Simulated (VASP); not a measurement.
Computed with PBEsol GGA, VASP's PBE PAW potentials (set 64) (plane waves; VASP).

VASP input:

### KPOINTS
```
Automatic mesh
0
Gamma
12 12 12
0 0 0
```

INCAR:
```
SYSTEM = ZrN
PREC = Accurate; ENCUT = 520; LREAL = .False.
LASPH = .True.
EDIFF = 1E-6; NELM = 100; ALGO = Normal
LMAXMIX = 4
ISMEAR = 1; SIGMA = 0.1
GGA = PS
IBRION = 2; NSW = 60; ISIF = 3
EDIFFG = -0.01
LWAVE = .False.; LCHARG = .False.
```

POSCAR:
```
ZrN
1
    0.0000000000     2.2771355140     2.2771355140
    2.2771355140    -0.0000000000     2.2771355140
    2.2771355140     2.2771355140    -0.0000000000
Zr N
1 1
Direct
  0.0000000000   0.0000000000   0.0000000000
  0.5000000000   0.5000000000   0.5000000000
```

POTCAR, in this order: Zr_sv N (PBE.64 set). Program: vasp_std.

The resulting files:

File OUTCAR:
```
 ion  position               nearest neighbor table
   1  0.000  0.000  0.000-   2 2.28   2 2.28   2 2.28   2 2.28   2 2.28   2 2.28
   2  0.500  0.500  0.500-   1 2.28   1 2.28   1 2.28   1 2.28   1 2.28   1 2.28
  LATTYP: Found a face centered cubic cell.
 ALAT       =     4.5542710280
 Subroutine PRICEL returns:
 Original cell was already a primitive cell.
 Subroutine GETGRP returns: Found 48 space group operations
The static configuration has the point symmetry O_h .
The dynamic configuration has the point symmetry O_h .
 Subroutine INISYM returns: Found 48 space group operations
 Subroutine IBZKPT returns following result:
 Found     72 irreducible k-points:

 Following reciprocal coordinates:
            Coordinates               Weight
  0.000000  0.000000  0.000000      1.000000
  0.083333  0.000000  0.000000      8.000000
  0.166667  0.000000  0.000000      8.000000
  0.250000  0.000000  0.000000      8.000000
  0.333333  0.000000  0.000000      8.000000
  0.416667  0.000000  0.000000      8.000000
  0.500000  0.000000  0.000000      4.000000
  0.083333  0.083333  0.000000      6.000000
  0.166667  0.083333  0.000000     24.000000
...
```

**OSZICAR**
```
       N       E                     dE             d eps       ncg     rms          rms(c)
DAV:   1     0.128645565935E+03    0.12865E+03   -0.96558E+03  1728   0.142E+03
DAV:   2    -0.180605186835E+02   -0.14671E+03   -0.14008E+03  2032   0.371E+02
DAV:   3    -0.245563902606E+02   -0.64959E+01   -0.64291E+01  2500   0.742E+01
DAV:   4    -0.247630361647E+02   -0.20665E+00   -0.20655E+00  2276   0.120E+01
DAV:   5    -0.247668172193E+02   -0.37811E-02   -0.37805E-02  2400   0.141E+00    0.237E+01
DAV:   6    -0.216631535187E+02    0.31037E+01   -0.15802E+01  2096   0.325E+01    0.102E+01
DAV:   7    -0.215878596089E+02    0.75294E-01   -0.10405E+00  2272   0.821E+00    0.686E+00
DAV:   8    -0.215667814651E+02    0.21078E-01   -0.21077E-01  2000   0.411E+00    0.992E-01
DAV:   9    -0.215603670161E+02    0.64144E-02   -0.56376E-02  2224   0.154E+00    0.451E-01
DAV:  10    -0.215599278317E+02    0.43918E-03   -0.43315E-03  1996   0.731E-01    0.202E-01
DAV:  11    -0.215599124147E+02    0.15417E-04   -0.29008E-04  2072   0.192E-01    0.318E-02
DAV:  12    -0.215599090744E+02    0.33403E-05   -0.56020E-06  2232   0.264E-02    0.807E-03
DAV:  13    -0.215599091401E+02   -0.65748E-07   -0.41241E-07  1176   0.768E-03
   1 F= -.21559909E+02 E0= -.21560156E+02  d E =-.215599E+02
```

**OUTCAR**
```
------------------------ aborting loop because EDIFF is reached ----------------------------------------
  FORCE on cell =-STRESS in cart. coord.  units (eV):
  Direction    XX          YY          ZZ          XY          YZ          ZX
  --------------------------------------------------------------------------------------
  Total       -0.0080460     -0.0080460     -0.0080460      0.0000000     -0.0000000      0.0000000
  in kB       -0.5458778     -0.5458778     -0.5458778      0.0000000     -0.0000000      0.0000000
  external PRESSURE =      -0.5458778 kB  Pullay stress =       0.0000000 kB
  volume of cell :       23.62
      direct lattice vectors                 reciprocal lattice vectors
     0.000000000  2.277135514  2.277135514    -0.219574108  0.219574108  0.219574108
     2.277135514  0.000000000  2.277135514     0.219574108 -0.219574108  0.219574108
     2.277135514  2.277135514  0.000000000     0.219574108  0.219574108 -0.219574108
  FREE ENERGIE OF THE ION-ELECTRON SYSTEM (eV)
  ---------------------------------------------------
  free  energy   TOTEN  =       -21.5599091401 eV

  energy  without entropy=      -21.5606489221  energy(sigma->0) =      -21.56015573

 reached required accuracy - stopping structural energy minimisation
```
(Selected blocks of OUTCAR.)

The structure was generated: ZrN was put into the rock salt type (Fm-3m), which need not be its known phase. It was relaxed first, which changed the volume by -37 %. The start is the result of an earlier pass. The electron count is odd and the run is not spin-polarised, which forces a metal.
